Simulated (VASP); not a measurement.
Level of theory: PBE GGA, VASP's PBE PAW potentials (set 64) (plane waves; VASP).

VASP input:

File KPOINTS:
```
kpoints
0
Gamma
  11 11 11
0 0 0
```

### POSCAR
```
TaAs
1.0
 -1.7314774083   1.7314774083   5.8821923404
  1.7314774083  -1.7314774083   5.8821923404
  1.7314774083   1.7314774083  -5.8821923404
Ta As
2 2
Direct
  0.7492179215   0.7492179215   0.0000000000
  0.4992179215   0.9992179215   0.5000000000
  0.1667820785   0.1667820785   0.0000000000
  0.9167820785   0.4167820785   0.5000000000
```

### INCAR
```
# general
SYSTEM  = TaAs
PREC    = Accurate
ENCUT   = 400   # plane-wave cut-off (eV)
LREAL   = .FALSE.
LASPH   = .TRUE.

# electronic loop
EDIFF   = 1E-6   # SCF stop (eV)
NELM    = 100
ALGO    = Normal   # blocked Davidson
LMAXMIX = 6   # l cut-off of mixed one-centre charges

# smearing
ISMEAR  = 1   # Methfessel-Paxton
SIGMA   = 0.1   # width (eV)

# functional
GGA     = PE   # PBE

# ions
IBRION  = 2
NSW     = 60   # most ionic steps
ISIF    = 3
EDIFFG  = -0.02

# output
LWAVE   = .FALSE.
LCHARG  = .FALSE.
```

POTCAR, in this order: Ta_pv As (PBE.64 set). Program: vasp_std.

The resulting files:

**OUTCAR**
```
 ion  position               nearest neighbor table
   1  0.749  0.749  0.000-   4 2.62   4 2.62   3 2.63   3 2.63   3 2.63   3 2.63   2 3.41   2 3.41
                             2 3.41   2 3.41
   2  0.499  0.999  0.500-   3 2.62   3 2.62   4 2.63   4 2.63   4 2.63   4 2.63   1 3.41   1 3.41
                             1 3.41   1 3.41
   3  0.167  0.167  0.000-   2 2.62   2 2.62   1 2.63   1 2.63   1 2.63   1 2.63
   4  0.917  0.417  0.500-   1 2.62   1 2.62   2 2.63   2 2.63   2 2.63   2 2.63
  LATTYP: Found a body centered tetragonal cell.
 ALAT       =     3.4629548166
 C/A-ratio  =     3.3972099851
 Subroutine PRICEL returns:
 Original cell was already a primitive cell.
 Subroutine GETGRP returns: Found  8 space group operations
The static configuration has the point symmetry C_2v.
 The point group associated with its full space group is C_4v.
The dynamic configuration has the point symmetry C_2v.
 Subroutine INISYM returns: Found  8 space group operations
 Subroutine IBZKPT returns following result:
 Found    126 irreducible k-points:

 Following reciprocal coordinates:
            Coordinates               Weight
  0.000000  0.000000  0.000000      1.000000
  0.090909  0.000000 -0.000000      8.000000
  0.181818  0.000000 -0.000000      8.000000
  0.272727  0.000000  0.000000      8.000000
  0.363636  0.000000  0.000000      8.000000
  0.454545  0.000000  0.000000      8.000000
  0.090909  0.090909 -0.000000      8.000000
  0.181818  0.090909  0.000000     16.000000
  0.272727  0.090909  0.000000     16.000000
  0.363636  0.090909  0.000000     16.000000
  0.454545  0.090909 -0.000000     16.000000
 -0.454545  0.090909  0.000000     16.000000
 -0.363636  0.090909  0.000000     16.000000
 -0.272727  0.090909  0.000000     16.000000
 -0.181818  0.090909  0.000000     16.000000
 -0.090909  0.090909  0.000000      4.000000
  0.181818  0.181818 -0.000000      8.000000
  0.272727  0.181818  0.000000     16.000000
...
```

OSZICAR:
```
       N       E                     dE             d eps       ncg     rms          rms(c)
DAV:   1     0.207637608595E+03    0.20764E+03   -0.14792E+04  5096   0.126E+03
DAV:   2    -0.273471105783E+02   -0.23498E+03   -0.22748E+03  5940   0.350E+02
DAV:   3    -0.367452792216E+02   -0.93982E+01   -0.91146E+01  6376   0.616E+01
DAV:   4    -0.369427351744E+02   -0.19746E+00   -0.19563E+00  6388   0.799E+00
DAV:   5    -0.369478984673E+02   -0.51633E-02   -0.51569E-02  6300   0.101E+00    0.207E+01
DAV:   6    -0.352142112445E+02    0.17337E+01   -0.63902E+00  6272   0.155E+01    0.874E+00
DAV:   7    -0.351275638096E+02    0.86647E-01   -0.53829E-01  6872   0.481E+00    0.260E+00
DAV:   8    -0.351123228178E+02    0.15241E-01   -0.57180E-02  6504   0.115E+00    0.292E-01
DAV:   9    -0.351120953014E+02    0.22752E-03   -0.55024E-03  6524   0.403E-01    0.119E-01
DAV:  10    -0.351120609634E+02    0.34338E-04   -0.65452E-04  6304   0.206E-01    0.145E-02
DAV:  11    -0.351120606189E+02    0.34447E-06   -0.32576E-05  6808   0.360E-02    0.109E-02
DAV:  12    -0.351120563457E+02    0.42733E-05   -0.13169E-05  6652   0.256E-02    0.175E-03
DAV:  13    -0.351120563299E+02    0.15738E-07   -0.46481E-07  3952   0.469E-03
   1 F= -.35112056E+02 E0= -.35112038E+02  d E =-.351121E+02
       N       E                     dE             d eps       ncg     rms          rms(c)
DAV:   1    -0.351124906547E+02   -0.43431E-03   -0.18969E-02  5244   0.103E+00    0.884E-02
DAV:   2    -0.351122649727E+02    0.22568E-03   -0.59431E-04  6104   0.193E-01    0.465E-02
DAV:   3    -0.351121853170E+02    0.79656E-04   -0.20368E-04  6860   0.987E-02    0.146E-02
DAV:   4    -0.351121861455E+02   -0.82855E-06   -0.17262E-05  5944   0.297E-02    0.992E-03
DAV:   5    -0.351121858597E+02    0.28581E-06   -0.89356E-07  3940   0.686E-03
   2 F= -.35112186E+02 E0= -.35112171E+02  d E =-.129530E-03
```

**OUTCAR**
```
------------------------ aborting loop because EDIFF is reached ----------------------------------------
  FORCE on cell =-STRESS in cart. coord.  units (eV):
  Direction    XX          YY          ZZ          XY          YZ          ZX
  --------------------------------------------------------------------------------------
  Total       -0.0076106     -0.0076106     -0.0412295      0.0000000      0.0000000      0.0000000
  in kB       -0.1728443     -0.1728443     -0.9363635      0.0000000      0.0000000      0.0000000
  external PRESSURE =      -0.4273507 kB  Pullay stress =       0.0000000 kB
  volume of cell :       70.55
      direct lattice vectors                 reciprocal lattice vectors
    -1.732546806  1.732546806  5.875485137     0.000000000  0.288592492  0.085099356
     1.732546806 -1.732546806  5.875485137     0.288592492  0.000000000  0.085099356
     1.732546806  1.732546806 -5.875485137     0.288592492  0.288592492  0.000000000
 POSITION                                       TOTAL-FORCE (eV/Angst)
 -----------------------------------------------------------------------------------
      1.73255      1.73255      2.92798         0.000000      0.000000     -0.010590
      1.73255      0.00000      5.86573        -0.000000     -0.000000     -0.010590
      0.00000      0.00000      1.96042        -0.000000     -0.000000      0.010590
      0.00000      1.73255      4.89816         0.000000      0.000000      0.010590
 -----------------------------------------------------------------------------------
    total drift:                                0.000000      0.000000     -0.000225
  FREE ENERGIE OF THE ION-ELECTRON SYSTEM (eV)
  ---------------------------------------------------
  free  energy   TOTEN  =       -35.1121858597 eV

  energy  without entropy=      -35.1121412826  energy(sigma->0) =      -35.11217100

 reached required accuracy - stopping structural energy minimisation
```
(Selected blocks of OUTCAR.)

CONTCAR:
```
TaAs
   1.00000000000000
    -1.7325468064455340    1.7325468064455340    5.8754851373137482
     1.7325468064455340   -1.7325468064455340    5.8754851373137482
     1.7325468064455340    1.7325468064455340   -5.8754851373137482
  Ta              As
     2     2
Direct
     0.7491696329695230    0.7491696329695230    1.0000000000000000
     0.4991696329695230    0.9991696329695230    0.5000000000000000
     0.1668303670304738    0.1668303670304738    0.0000000000000000
     0.9168303670304738    0.4168303670304738    0.5000000000000000
```

OUTCAR:
```
 val. band max:        6.7958080769   @ k =  -0.0909  -0.4545   0.0909

 cond. band min:       6.8616583626   @ k =  -0.0909  -0.4545   0.0909


 Fermi energy:         6.8464569399

 k-point     1 :       0.0000    0.0000    0.0000
  band No.  band energies     occupation
      1     -28.1630      2.00000
      2     -28.1334      2.00000
      3     -28.1334      2.00000
      4     -27.9886      2.00000
      5     -27.9886      2.00000
      6     -27.9365      2.00000
      7      -7.0682      2.00000
      8      -4.5896      2.00000
      9      -0.0575      2.00000
     10       3.7798      2.00000
     11       4.3829      2.00000
     12       4.3829      2.00000
     13       4.5424      2.00000
     14       4.9493      2.00000
     15       5.2156      2.00000
     16       5.2156      2.00000
     17       7.7186     -0.00000
     18       8.3784     -0.00000
     19       9.1499      0.00000
     20       9.8637      0.00000

 k-point     2 :       0.0909    0.0000   -0.0000
  band No.  band energies     occupation
      1     -28.1618      2.00000
      2     -28.1421      2.00000
      3     -28.1323      2.00000
      4     -28.0000      2.00000
      5     -27.9872      2.00000
      6     -27.9378      2.00000
      7      -6.9506      2.00000
      8      -4.5675      2.00000
      9       0.0356      2.00000
     10       3.4961      2.00000
     11       4.0872      2.00000
     12       4.3006      2.00000
     13       4.6008      2.00000
     14       4.8300      2.00000
     15       5.1796      2.00000
     16       5.4450      2.00000
     17       7.5681     -0.00000
     18       8.1934     -0.00000
     19       9.1313      0.00000
     20       9.5009      0.00000

 k-point     3 :       0.1818    0.0000   -0.0000
  band No.  band energies     occupation
      1     -28.1842      2.00000
      2     -28.1397      2.00000
      3     -28.1294      2.00000
      4     -28.0294      2.00000
      5     -27.9837      2.00000
...
```

Unless said otherwise, spin-orbit coupling is left out, though it shifts the bands of the heavy elements here. The band edges printed are those on the k-mesh only. The small gap between them isn't real: TaAs is a semimetal, whose bands cross between the mesh points.

The structure was generated: TaAs was put into the NbAs type (I4_1md), which is also its known phase. This run relaxes it. Symmetry was kept, so distortions that lower it aren't found. The start is the result of an earlier pass.
